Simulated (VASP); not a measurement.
Calculation: PBE GGA with D4 dispersion, VASP's PBE PAW potentials (set 64) (plane waves; VASP 6.6.1).

VASP input:

**INCAR**
```
# general
SYSTEM   =  SnO
PREC     =  Accurate
ENCUT    =  520   # plane-wave cut-off (eV)
LREAL    =  F
LASPH    =  T
ICHARG   =  11   # fixed density

# electronic loop
EDIFF    =  1E-7   # SCF stop (eV)
NELM     =  100
ALGO     =  Normal
LMAXMIX  =  4

# smearing
ISMEAR   =  0
SIGMA    =  0.05   # width (eV)

# functional
GGA      =  PE
IVDW     =  13   # D4

# output
LWAVE    =  F
LCHARG   =  F
LORBIT   =  11   # lm-projected
```

**POSCAR**
```
SnO
1
    3.8409817292     0.0000000000     0.0000000000
    0.0000000000     3.8409817292    -0.0000000000
    0.0000000000    -0.0000000000     4.7215092226
Sn O
2 2
Direct
  0.5000000000   0.0000000000   0.7545131172
  0.0000000000   0.5000000000   0.2454868828
  0.5000000000   0.5000000000   0.0000000000
  0.0000000000   0.0000000000   0.0000000000
```

KPOINTS:
```
k-points along high-symmetry lines
10
Line-mode
Reciprocal
  0.000000   0.000000   0.000000 ! GAMMA
  0.000000   0.500000   0.000000 ! X

  0.000000   0.500000   0.000000 ! X
  0.500000   0.500000   0.000000 ! M

  0.500000   0.500000   0.000000 ! M
  0.000000   0.000000   0.000000 ! GAMMA

  0.000000   0.000000   0.000000 ! GAMMA
  0.000000   0.000000   0.500000 ! Z

  0.000000   0.000000   0.500000 ! Z
  0.000000   0.500000   0.500000 ! R

  0.000000   0.500000   0.500000 ! R
  0.500000   0.500000   0.500000 ! A

  0.500000   0.500000   0.500000 ! A
  0.000000   0.000000   0.500000 ! Z

  0.000000   0.500000   0.000000 ! X
  0.000000   0.500000   0.500000 ! R

  0.500000   0.500000   0.000000 ! M
  0.500000   0.500000   0.500000 ! A
```

POTCAR, in this order: Sn_d O (PBE.64 set). Program: vasp_std. Read from the step before: CHGCAR.

What VASP printed:

File OUTCAR:
```
 ion  position               nearest neighbor table
   1  0.500  0.000  0.755-   3 2.24   4 2.24   3 2.24   4 2.24   2 3.57   2 3.57   2 3.57   2 3.57
                             2 3.63   2 3.63   2 3.63   2 3.63
   2  0.000  0.500  0.245-   3 2.24   4 2.24   4 2.24   3 2.24   1 3.57   1 3.57   1 3.57   1 3.57
                             1 3.63   1 3.63   1 3.63   1 3.63
   3  0.500  0.500  0.000-   1 2.24   2 2.24   1 2.24   2 2.24
   4  0.000  0.000  0.000-   1 2.24   2 2.24   2 2.24   1 2.24
  LATTYP: Found a simple tetragonal cell.
 ALAT       =     3.8409817292
 C/A-ratio  =     1.2292454262
 Subroutine PRICEL returns:
 Original cell was already a primitive cell.
 Subroutine GETGRP returns: Found 16 space group operations
The static configuration has the point symmetry D_2d.
 The point group associated with its full space group is D_4h.
The dynamic configuration has the point symmetry D_2d.
 Subroutine INISYM returns: Found 16 space group operations
   k-points           NKPTS =     90   k-points in BZ     NKDIM =     90   number of bands    NBANDS=     24
   number of dos      NEDOS =    301   number of ions     NIONS =      4
   total plane-waves  NPLWV =  32400
   dimension x,y,z NGX =    30 NGY =   30 NGZ =   36
   dimension x,y,z NGXF=    60 NGYF=   60 NGZF=   72
   ions per type =               2   2
   PREC   = accura    normal or accurate (medium, high low for compatibility)
   ISTART =      0    job   : 0-new  1-cont  2-samecut
   ICHARG =     11    charge: 1-file 2-atom 10-const
   ISPIN  =      1    spin polarized calculation?
   LNONCOLLINEAR =      F non collinear calculations
   LSORBIT =      F    spin-orbit coupling
   INIWAV =      1    electr: 0-lowe 1-rand  2-diag
   ENCUT  =  520.0 eV  38.22 Ry    6.18 a.u.   7.14  7.14  8.78*2*pi/ulx,y,z
   NELM   =    100;   NELMIN=  2; NELMDL= -5     # of ELM steps
   EDIFF  = 0.1E-06   stopping-criterion for ELM
   LREAL  =      F    real-space projection
   NLSPLINE    = F    spline interpolate recip. space projectors
   LMAXMIX     =    4 max onsite mixed and CHGCAR
   VOSKOWN=      0    Vosko Wilk Nusair interpolation
   EDIFFG = 0.1E-05   stopping-criterion for IOM
   NSW    =      0    number of steps for IOM
   NBLOCK =      1;   KBLOCK =      1    inner block; outer block
...
```

### OSZICAR
```
       N       E                     dE             d eps       ncg     rms          rms(c)
DAV:   1     0.384057234054E+03    0.38406E+03   -0.20808E+04  4408   0.258E+03
DAV:   2     0.296194033924E+02   -0.35444E+03   -0.34857E+03  4624   0.581E+02
DAV:   3    -0.202101281411E+02   -0.49830E+02   -0.48870E+02  5240   0.186E+02
DAV:   4    -0.221545143676E+02   -0.19444E+01   -0.19403E+01  4856   0.401E+01
DAV:   5    -0.222092242194E+02   -0.54710E-01   -0.54689E-01  5664   0.677E+00
DAV:   6    -0.222110411426E+02   -0.18169E-02   -0.18169E-02  5608   0.108E+00
DAV:   7    -0.222111129296E+02   -0.71787E-04   -0.71788E-04  6264   0.171E-01
DAV:   8    -0.222111139311E+02   -0.10015E-05   -0.10018E-05  5720   0.192E-02
DAV:   9    -0.222111139520E+02   -0.20812E-07   -0.20891E-07  3936   0.268E-03
   1 F= -.23310246E+02 E0= -.23308006E+02  d E =-.447857E-02
```

File OUTCAR:
```
 val. band max:        7.1201552069   @ k =   0.0000   0.0000   0.0556

 cond. band min:       7.1366563596   @ k =   0.0000   0.1111   0.0000



 k-point     1 :       0.0000    0.0000    0.0000
  band No.  band energies     occupation
      1     -14.7691      2.00000
      2     -14.3826      2.00000
      3     -14.3826      2.00000
      4     -14.3704      2.00000
      5     -14.3435      2.00000
      6     -14.3351      2.00000
      7     -14.2834      2.00000
      8     -14.2779      2.00000
      9     -14.2572      2.00000
     10     -14.2572      2.00000
     11     -12.8215      2.00000
     12     -10.3200      2.00000
     13      -0.2083      2.00000
     14       0.3676      2.00000
     15       1.0723      2.00000
     16       1.0723      2.00000
     17       3.8279      2.00000
     18       4.1137      2.00000
     19       4.1137      2.00000
     20       7.1368      0.77810
     21       9.3435      0.00000
     22      11.6308      0.00000
     23      11.6308      0.00000
     24      11.9413      0.00000

 k-point     2 :       0.0000    0.0556    0.0000
  band No.  band energies     occupation
      1     -14.7672      2.00000
      2     -14.3820      2.00000
      3     -14.3817      2.00000
      4     -14.3697      2.00000
      5     -14.3436      2.00000
      6     -14.3340      2.00000
      7     -14.2867      2.00000
      8     -14.2842      2.00000
      9     -14.2580      2.00000
     10     -14.2580      2.00000
     11     -12.7965      2.00000
     12     -10.3347      2.00000
     13      -0.2286      2.00000
     14       0.3755      2.00000
     15       1.0924      2.00000
     16       1.0929      2.00000
     17       3.7798      2.00000
     18       4.0832      2.00000
     19       4.0863      2.00000
     20       7.1425      0.65827
     21       9.4381      0.00000
     22      11.2710      0.00000
     23      11.6504      0.00000
     24      12.1108      0.00000

...
```

The density is held fixed in this step, so its total energy and stress have no physical meaning. Unless said otherwise, spin-orbit coupling is left out, though it shifts the bands of the heavy elements here.

The compound is SnO in the litharge structure. It was relaxed first. The band edges that VASP prints are no gap here: band 20 is partly empty near Γ, so at this level the bands overlap and SnO comes out as a metal, though the real compound is a semiconductor.
